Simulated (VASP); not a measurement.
Input of a VASP 6.6.1 run:

Contents of INCAR:

```
SYSTEM = LiHfB2Pt
PREC = Accurate
ENCUT = 520
EDIFF = 1E-7
ISMEAR = -1
SIGMA = 0.05
LREAL = Auto
LASPH = .TRUE.
NELM = 100
ALGO = Fast
ISIF = 2
LWAVE = .FALSE.
LCHARG = .FALSE.
GGA = PE
NBANDS = 56
```

KPOINTS

```
regular mesh
0
G
  4 5 1
  0 0 0
```

POSCAR

```
LiHfB2Pt
1.0
   -3.4359210000      0.0136100000      0.0500780000
   -0.0117000000      2.9524460000     -0.0391480000
    0.2545440000      0.2314730000    -17.7187000000
Pt Li Hf B
3 3 3 6
Direct
    0.6575434869      0.5401178448      0.8966577644
    0.6586751759      0.5917544838      0.7418457974
    0.6510030454      0.5943280242      0.5979464169
    0.1856213435      0.0800549665      0.9696669933
    0.1561523743      0.0763766457      0.8178225720
    0.1502474807      0.1149144136      0.6633193984
    0.0573602147      0.0863873497      0.4584350767
    0.0254680885      0.6042420598      0.2842375864
    0.0245506665      0.0434480252      0.1142375877
    0.5504866090      0.5576206144      0.4793696229
    0.5333429536      0.0943576579      0.3395139505
    0.5496610863      0.5641388938      0.1762386641
    0.5514861506      0.5945014009      0.3889524504
    0.5090872159      0.0825435206      0.2205010331
    0.5195244012      0.5544137963      0.0653185364
```

Potentials or basis: VASP PAW PBE potentials, release 64 (Pt, Li_sv, Hf_pv, B).

Launch:

```bash
$ cat potpaw_PBE.64/Pt/POTCAR potpaw_PBE.64/Li_sv/POTCAR potpaw_PBE.64/Hf_pv/POTCAR potpaw_PBE.64/B/POTCAR > POTCAR
$ mpirun -np 1 vasp_std > vasp.out
```

Question: Estimate the largest force.

Answer: 3.058 eV/Å.

Question: What does it give for the band gap on the k mesh?

Answer: None (metal or under the smearing width).

Forces in eV/Å, atoms in the order of the input:
```
Pt  -0.136  0.423 -0.160
Pt   0.101  0.018 -0.908
Pt   0.268  0.051  2.644
Li  -0.237 -0.232  0.295
Li  -0.025 -0.077  0.020
Li  -0.132 -0.269 -0.242
Hf   0.557 -0.851  0.939
Hf  -0.367 -0.860  0.431
Hf   0.258  0.903 -1.104
B   -0.623  0.931 -2.846
B   -0.059  0.178  0.682
B    0.711  1.142  1.316
B    0.123 -0.331  1.140
B   -0.460 -1.102 -1.618
B    0.021  0.077 -0.589
```

Caveat: the k mesh is coarse (spacing up to 0.46 Å⁻¹), so the values aren't converged. Spin-orbit coupling is left out, which matters for the levels of Hf, Pt.

Cost: the PBE single point behind this (15 atoms in its input) took 5.1 min (wall time) on one MPI rank of Intel Xeon 6975P-C (Granite Rapids). The host was shared with other jobs, which can slow a run.
